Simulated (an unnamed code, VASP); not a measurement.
**TaO2 (1T-TaO2 3 layers, AA) in two plane-wave programs**

Aim: how closely do two programs agree when they are given the same cell, functional and k mesh? Of the first pair: The structure shown is the start of the unnamed-code relaxation below; VASP solves that cell, so the two are compared at the walk's first step.

Calculated with the unnamed code; plane waves, with VASP 6.6.1 beside it; PBE with D3(BJ).

## (1) Starting point

The cell holds 9 atoms: 6 O and 3 Ta. Cell: a = 3.184 Å, b = 3.184 Å, c = 57.358 Å, α = 90.0°, β = 90.0°, γ = 120.0°. Vacuum lies along c.

## (2) the unnamed code: relaxation, PBE with D3(BJ)

The unnamed code runs on its default PAW (the set named soft_2) files.

The two programs are compared at the cell with which this relaxation starts, whose forces are those of its first step.

Contents of input.yaml:

```yaml
crystal:
  lattice:
    - [3.18449, 0.0, 0.0]
    - [-1.592245, 2.7578492381, 0.0]
    - [0.0, 0.0, 57.3577089714]
  atoms:
    - { symbol: O, position: [0.6666666667, 0.3333333333, 0.3853013029] }
    - { symbol: Ta, position: [0.0, 0.0, 0.4066809021], spin: 1.0 }
    - { symbol: O, position: [0.3333333333, 0.6666666667, 0.4280605013] }
    - { symbol: O, position: [0.6666666667, 0.3333333333, 0.4786204008] }
    - { symbol: Ta, position: [0.0, 0.0, 0.5], spin: 1.0 }
    - { symbol: O, position: [0.3333333333, 0.6666666667, 0.5213795992] }
    - { symbol: O, position: [0.6666666667, 0.3333333333, 0.5719394987] }
    - { symbol: Ta, position: [0.0, 0.0, 0.5933190979], spin: 1.0 }
    - { symbol: O, position: [0.3333333333, 0.6666666667, 0.6146986971] }
  periodic: [true, true, false]
magnetization:
  spin_polarized: true
kpoints:
  mp_grid: { grid: [12, 12, 1] }
hamiltonian:
  xc: pbe
  dispersion: d3bj
scf:
  occupations: { method: fermi_dirac, width: 0.05 }
  convergence: { dr2_threshold: 1.0e-09 }
relax:
  f_tol: 0.004
  max_steps: 90
  cell: {}
output:
  write_potential: true
  write_density: true
  volumetric_format: npy
```

Launch:

```sh
> dft run input.yaml --threads 4 --pin off --max-ram 6144MiB --backend cpu --events-out ev --progress --plain --runs-dir out
```

Numbers of over 12 decimals in the logs are rounded to 6 here.

The program printed:

```text
Warning: relax.cell: scf.convergence.dr2_threshold = 1e-9 eV is looser than the 1.67822940313e-10 eV advised for a relaxation that steers and ends on the stress (1e-10 eV for each atom of the cell: 9, times the square of relax.cell.stress_2d_tol = 0.05 N/m over 23.2 Å (the atoms' height at the walk's start and 5 Å past either face), 2.159e-2 GPa, over a crystal's default 0.05). What an SCF threshold leaves in a stress goes as its square root, and in the free energy as the threshold itself, and one threshold admits the most on a small cell: [figures from the program's tests cut] Set scf.convergence.dr2_threshold to 1.67822940313e-10 eV or tighter. [rest of the remark cut]
Engine: dft, x86_64-unknown-linux-gnu
Pseudopotentials: kind: paw
Pseudopotential: O, paw, valence charge 6, recommended cutoff 420 eV (normal), O.paw
Pseudopotential: Ta, paw, valence charge 13, recommended cutoff 420 eV (normal), Ta.paw
Functional definition: PBE
  parameter kappa = 0.804
  parameter beta = 0.066725
  exchange = pbe_x(kappa = kappa, mu = beta*pi^2/3)
  correlation = pbe_c(beta = beta)
Crystal: 9 atoms, lattice volume = 503.735 Å³
Basis set: ecut = 420 eV, 9935 PW (Γ), exchange–correlation on 48×48×768 points (8 copies of the dense FFT grid, shifted against one another)
Bands: 48, of which v1, the nominal top of the filled ones, is band 38 counted from 1 (37 counted from 0)
Symmetry: 12 space group operations
Space group: P-3m1 (ITA 164), of the structure as read, at distance tolerance 8.0e-5 Å
Magnetic group: BNS 164.85 (UNI 1315), of the structure as read, at distance tolerance 8.0e-5 Å
k-points: 19 of 144
Non-local potential: O, projectors of the file, l = 0: 2, l = 1: 2, l = 2: 1
Non-local potential: Ta, projectors of the file, l = 0: 3, l = 1: 2, l = 2: 2, l = 3: 1
PAW form: soft (Blöchl's): semilocal exchange-correlation on the pseudo side does not see the compensation charge
PAW one-centre angular grid: O, 110 points (default); XC on 64 Gauss nodes
PAW one-centre angular grid: Ta, 590 points (default); XC on 64 Gauss nodes
Initial density: superposition of atomic densities (neutral atoms: chi_scale 0, normalization atom)
Starting moments: Σ|m| = 3 μB on 3 of 9 sites
Initial wavefunctions: pseudopotential atomic-orbital guess
Functional: x = pbe(κ = 0.804, μ = 0.219515), c = pbe(β = 0.066725)
SCF iter   1: F=—  HF=-33214.350621 eV  |F-HF|=—  |Δ(HF+E_count)|=         —  Δρ=4.12e-2 (↑4.12e-2 ↓3.83e-2)  dr2=4.03e1  dr2_m=1.16e-1  M=1.737 μB ∫|m|=1.783 μB  β_m=0.30  ethr=3.10e-3  ⟨swp⟩=12.3  Hψ=11257  notcnv=0  defer=2
Mixer restart at iter 1: flushing history
preconditioner: auto → LDOS  [metal: Δε(μ)=0.008 eV  Ē_g=11.797 eV  σ=0.050 eV  W_gap=0.04  n_scr=36 (ndim 8)  ℏωp=11.8 eV  f_vac=0.717  D(μ)=3.59/eV (n_scr^D=20)]
spin=Collinear: LDOS preconditioning applied to the charge; magnetization (m = ρ↑ − ρ↓) channel mixes plain (no charge-response kernel on spin).
SCF iter   2: F=—  HF=-33208.456376 eV  |F-HF|=—  |Δ(HF+E_count)|=    5.89e0  Δρ=2.20e-2 (↑2.20e-2 ↓1.97e-2)  dr2=1.23e1  dr2_m=5.73e-2  M=1.657 μB ∫|m|=1.714 μB  β_m=0.47  ethr=3.10e-3  ⟨swp⟩=4.4  Hψ=4598  notcnv=0  defer=68
SCF iter   3: F=—  HF=-33206.488085 eV  |F-HF|=—  |Δ(HF+E_count)|=    1.97e0  Δρ=5.56e-3 (↑5.56e-3 ↓5.55e-3)  dr2=2.15e-1  dr2_m=9.96e-3  M=1.429 μB ∫|m|=1.486 μB  β_m=0.60  ethr=3.10e-3  ⟨swp⟩=5.5  Hψ=5476  notcnv=0  defer=68
SCF iter   4: F=—  HF=-33206.588259 eV  |F-HF|=—  |Δ(HF+E_count)|=         —  Δρ=3.05e-3 (↑3.05e-3 ↓1.97e-3)  dr2=3.91e-2  dr2_m=2.21e-2  M=0.913 μB ∫|m|=0.944 μB  β_m=0.60  ethr=2.87e-4  ⟨swp⟩=4.5  Hψ=4495  notcnv=0  defer=64
SCF iter   5: F=—  HF=-33206.596001 eV  |F-HF|=—  |Δ(HF+E_count)|=   7.74e-3  Δρ=1.48e-3 (↑1.48e-3 ↓1.32e-3)  dr2=8.55e-4  dr2_m=8.71e-3  M=0.754 μB ∫|m|=0.772 μB  β_m=0.80  ethr=5.21e-5  ⟨swp⟩=3.4  Hψ=3926  notcnv=0  defer=64
SCF iter   6: F=—  HF=-33206.604017 eV  |F-HF|=—  |Δ(HF+E_count)|=   8.02e-3  Δρ=5.85e-4 (↑4.88e-4 ↓5.85e-4)  dr2=4.35e-4  dr2_m=1.25e-3  M=0.448 μB ∫|m|=0.453 μB  β_m=0.90  ethr=1.14e-6  ⟨swp⟩=4.7  Hψ=5523  notcnv=0  defer=64
SCF iter   7: F=—  HF=-33206.606111 eV  |F-HF|=—  |Δ(HF+E_count)|=   2.09e-3  Δρ=2.75e-4 (↑2.53e-4 ↓2.75e-4)  dr2=7.34e-5  dr2_m=3.09e-4  M=0.232 μB ∫|m|=0.234 μB  β_m=0.95  ethr=5.80e-7  ⟨swp⟩=3.7  Hψ=4390  notcnv=0  defer=64
[...]
SCF 11 converged in 4 iterations: F = -33208.924279 eV  dr2 = 1.65e-10
relax step  11: F+E_penalty+E_count = -33208.92427929 eV  Δ(F+E_penalty+E_count) = +1.365e-3 eV  max|allowed force component| = 7.569e-4 eV/Å  Δτ_max = 0.0000 Å  P = -0.017 N/m  Ω = 456.355 Å³  fix = [c, alpha, beta]  reactions: c -0.000 N/m  stress off target by 1.71e-2 N/m on what of the cell is left free  SCF on the basis re-selected at this cell (its energy is not comparable with the rows above)  (4 SCF iters)
basis re-selected at this cell: Δ(F+E_penalty+E_count) = +1.365e-3 eV, ΔP = -0.025 N/m vs the last step (what re-selecting the basis moved, of the pressure what is left beyond the Pulay correction that the steps carried, after the strain that the cell walked since its last selection, with what the two solves' SCF thresholds leave and, on support functions, any second-order correction that the steps lacked; it is no m [...]
WARN: The output density's exchange-correlation potential varies sharply where the density is thin. Do not read a vacuum level from v_tot or v_xc, or from such a field of the output density. On a cell that repeats whose density bears no net charge and no dipole along the vacuum's axis use v_es (v_loc + v_h of the components); under efield.dipole_correction with no amplitude use v_es + v_field, which holds any externa [...]
SCF converged after 4 iterations
Magnetization: -0.0001 μB (37.5000 up, 37.5000 down)
Absolute magnetization: 0.0001 μB (∫|ρ↑−ρ↓|, with the PAW one-centre terms)
Spin contamination: 0.0000 ħ² per cell (⟨S²⟩ above its minimum at these occupations)
Per-site moments (μB) at R_I (Å): [(-2.2029979131245937e-6, 0.858033), (-1.1905893303576703e-5, 0.857168), (-2.1508996098856417e-6, 0.857168), (-2.0972008084907247e-6, 0.857165), (-1.1621740038490609e-5, 0.857165), (-2.0972008085400504e-6, 0.857165), (-2.1508996099070484e-6, 0.857168), (-1.1905893303562244e-5, 0.857168), (-2.2029979131480943e-6, 0.858033)]
Free energy (F): -33208.924279 eV
Harris-Foulkes:  -33208.924279 eV  (|F-HF|=3.21e-9)
Internal energy: -33208.866159 eV  (E = F + TS)
E sigma→0 (E₀):  -33208.895219 eV
Entropy (-TS):   -0.058121 eV (-6.458 meV/atom)
Fermi energy:    -5.091077 eV
--- Per-component energies (eV) ---
  E_band       = -1918.101448
  E_kinetic    = 2146.985807
  E_local      = -626444.763129  (includes V_loc(G=0)·N_el)
  E_nonlocal   = 329.619554
  E_hartree    = 311888.735889
  E_xc         = -1096.957601
  E_vxc        = -1175.401454  (∫ρ·V_xc dr)
  E_paw        = -26137.465617  (= ΣΔE_a)
  E_vpaw       = -552.028897  (= ΣTr[D̂ρ^β])
  E_aug_tail   = 0.015325  (compensation charges beyond the density's cutoff)
  E_ewald      = 306106.697928
  E_disp       = -1.734315  (pairwise vdW)
  E_smearing   = -0.058121  (= −TS)
  E_closure    = -0.000000  (closes the sum)
  Σ components = -33208.924279   (vs F -33208.924279, Δ=0.00e0)
--- Forces (eV/Å), atoms counted from 1 ---
  atom   1  O      0.00000000    -0.00000000     0.00025962
  atom   2  Ta    -0.00000000     0.00000000    -0.00028574
  atom   3  O      0.00000000     0.00000000     0.00075688
  atom   4  O      0.00000000    -0.00000000    -0.00040989
  atom   5  Ta     0.00000000     0.00000000     0.00000000
  atom   6  O      0.00000000     0.00000000     0.00040989
  atom   7  O      0.00000000    -0.00000000    -0.00075688
  atom   8  Ta     0.00000000    -0.00000000     0.00028574
  atom   9  O      0.00000000     0.00000000    -0.00025962
  max |Σ_I F_I| component: 9.25e-18 eV/Å
--- 2D stress c σ (N/m, compression-positive) ---
       -0.017122       0.000000       0.000000
        0.000000      -0.017122      -0.000000
        0.000000      -0.000000      -0.000000
  P = ½ c Tr σ = -0.0171 N/m
--- Band table (eV; the first three rows and the last of 38) ---
  k-point 0 ↑: bands = [... 34 lower, -9.1449, -9.1436, -4.9462, -4.9462, -4.9311, -4.9311, -4.9181, -4.9181, ... 6 higher]
  k-point 1 ↑: bands = [... 34 lower, -9.2744, -9.0561, -4.9954, -4.9742, -4.9531, -4.7454, -4.7314, -4.7193, ... 6 higher]
  k-point 2 ↑: bands = [... 34 lower, -9.1962, -8.9605, -5.1650, -5.1276, -5.0888, -4.2470, -4.2359, -4.2261, ... 6 higher]
  k-point 18 ↓: bands = [... 34 lower, -9.8975, -9.7740, -4.2289, -4.1232, -4.0283, -3.6356, -3.6356, -3.6154, ... 6 higher]
  the weakly bound empty levels are not read free of the cell's end (no_gap_told)
--- Relaxed structure (9 steps of the walk, 9 accepted, 2 SCFs on fresh bases) ---
  F+E_penalty+E_count = -33208.92427929 eV   max|allowed force component| = 7.569e-4 eV/Å   (the final SCF, on the basis selected at the relaxed cell)
  cell:  # Å, volume = 456.3549 Å³
    - [3.031029, 0.0, 0]
    - [-1.515515, 2.624948, 0]
    - [0, 0, 57.3577089714]
  atoms:
    - { symbol: O, position: [0.666667, 0.333333, 0.396926] }
    - { symbol: Ta, position: [0, 0, 0.416530] }
    - { symbol: O, position: [0.333333, 0.666667, 0.436067] }
    - { symbol: O, position: [0.666667, 0.333333, 0.480464] }
    - { symbol: Ta, position: [0, 0, 0.500000] }
    - { symbol: O, position: [0.333333, 0.666667, 0.519536] }
    - { symbol: O, position: [0.666667, 0.333333, 0.563933] }
    - { symbol: Ta, position: [0, 0, 0.583470] }
    - { symbol: O, position: [0.333333, 0.666667, 0.603074] }
```

Elapsed: 2.3 min, on 4 threads of AMD EPYC 9R14 (Zen 4), shared host; peak memory 1.4 GiB.

The column dr2 measures how far the density is from self-consistency, as an energy; F and HF (Harris–Foulkes) agree once it is small.

(Part 1 of 2 ends here.)

[Lines on the potential files, build, host, timing and source positions are cut from VASP's logs without a mark.]

[Logs are printed without paths, hosts, clocks, repeated set-up lines and the standing remarks that a program may print on its own settings, such as how far it seeks lower states.]

[Hosts, paths, dates, database ids (printed as entryN), source tags and the programs' standing remarks are cut or masked in the printed files.]

[VASP runs that did not converge can be left out without a line of their own.]
